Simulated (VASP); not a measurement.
These are PBE GGA, VASP's PBE PAW potentials (set 64) (plane waves; VASP) values and carry that method's errors.

Input for VASP

**POSCAR**
```
HfO2
1.0
  0.0000000000   2.5362095691   2.4854853777
  2.4854853777   0.0000000000   2.4854853777
  2.4854853777   2.5362095691   0.0000000000
Hf O
1 2
Cart
  0.0000000000   0.0000000000   0.0000000000
  1.2427426888   1.2681047845   1.2427426888
  3.7282280665   3.8043143536   3.7282280665
```

**KPOINTS**
```
Automatic mesh
0
Gamma
8 8 8
0 0 0
```

### INCAR
```
LWAVE=.False.
SYSTEM=HfO2
ENCUT=600   ! plane-wave cut-off (eV)
ISIF=2   ! forces and stress, cell fixed
GGA=PE
ALGO=Normal
NELM=100
ISMEAR=0   ! Gaussian
SIGMA=0.05
PREC=Accurate
LCHARG=.False.
EDIFF=1E-7
LREAL=.False.   ! projection in real space or not
LASPH=.True.   ! aspherical one-centre terms
LMAXMIX=6
```

POTCAR, in this order: Hf_pv O (PBE.64 set). Program: vasp_std.

The resulting files:

OSZICAR:
```
       N       E                     dE             d eps       ncg     rms          rms(c)
DAV:   1     0.111392892987E+03    0.11139E+03   -0.14322E+04  1770   0.163E+03
DAV:   2    -0.319297653749E+02   -0.14332E+03   -0.13970E+03  2289   0.345E+02
DAV:   3    -0.358881719826E+02   -0.39584E+01   -0.39557E+01  2246   0.564E+01
DAV:   4    -0.359087112718E+02   -0.20539E-01   -0.20537E-01  2260   0.441E+00
DAV:   5    -0.359088720526E+02   -0.16078E-03   -0.16078E-03  2253   0.354E-01    0.524E+01
DAV:   6    -0.303063748431E+02    0.56025E+01   -0.28987E+01  1959   0.392E+01    0.456E+01
DAV:   7    -0.302244715663E+02    0.81903E-01   -0.72722E-01  2211   0.810E+00    0.298E+01
DAV:   8    -0.302048862833E+02    0.19585E-01   -0.18022E-01  2267   0.463E+00    0.575E+00
DAV:   9    -0.301956836650E+02    0.92026E-02   -0.37548E-02  2218   0.175E+00    0.167E+00
DAV:  10    -0.301957192159E+02   -0.35551E-04   -0.42923E-03  2234   0.525E-01    0.286E-01
DAV:  11    -0.301956943545E+02    0.24861E-04   -0.28802E-04  2106   0.147E-01    0.210E-01
DAV:  12    -0.301957031491E+02   -0.87946E-05   -0.45986E-05  2310   0.520E-02    0.448E-02
DAV:  13    -0.301957040800E+02   -0.93089E-06   -0.21485E-06  2323   0.120E-02    0.131E-02
DAV:  14    -0.301957042230E+02   -0.14299E-06   -0.33145E-07  1994   0.478E-03    0.284E-03
DAV:  15    -0.301957042432E+02   -0.20237E-07   -0.18421E-08  1228   0.128E-03
   1 F= -.30195704E+02 E0= -.30195704E+02  d E =-.354868E-15
```

File OUTCAR:
```
------------------------ aborting loop because EDIFF is reached ----------------------------------------
  FORCE on cell =-STRESS in cart. coord.  units (eV):
  Direction    XX          YY          ZZ          XY          YZ          ZX
  --------------------------------------------------------------------------------------
  Total        2.7748818      0.8241973      2.7748818      0.0000000      0.0000000      0.0000000
  in kB      141.8788021     42.1409399    141.8788021      0.0000000      0.0000000      0.0000000
  external PRESSURE =     108.6328481 kB  Pullay stress =       0.0000000 kB
  volume of cell :       31.34
      direct lattice vectors                 reciprocal lattice vectors
     0.000000000  2.536209569  2.485485378    -0.201167951  0.197144592  0.201167951
     2.485485378  0.000000000  2.485485378     0.201167951 -0.197144592  0.201167951
     2.485485378  2.536209569  0.000000000     0.201167951  0.197144592 -0.201167951
 POSITION                                       TOTAL-FORCE (eV/Angst)
 -----------------------------------------------------------------------------------
      0.00000      0.00000      0.00000         0.000000      0.000000      0.000000
      1.24274      1.26810      1.24274        -0.000000      0.000000     -0.000000
      3.72823      3.80431      3.72823         0.000000      0.000000      0.000000
 -----------------------------------------------------------------------------------
    total drift:                                0.000000      0.000000      0.000000
  FREE ENERGIE OF THE ION-ELECTRON SYSTEM (eV)
  ---------------------------------------------------
  free  energy   TOTEN  =       -30.1957042432 eV

  energy  without entropy=      -30.1957042432  energy(sigma->0) =      -30.19570424
```
(Selected blocks of OUTCAR.)

The compound is HfO2 in the fluorite structure, the high-temperature cubic form, which is unstable at 0 K; the monoclinic form is the stable one. This cell was strained or had an atom moved on purpose.
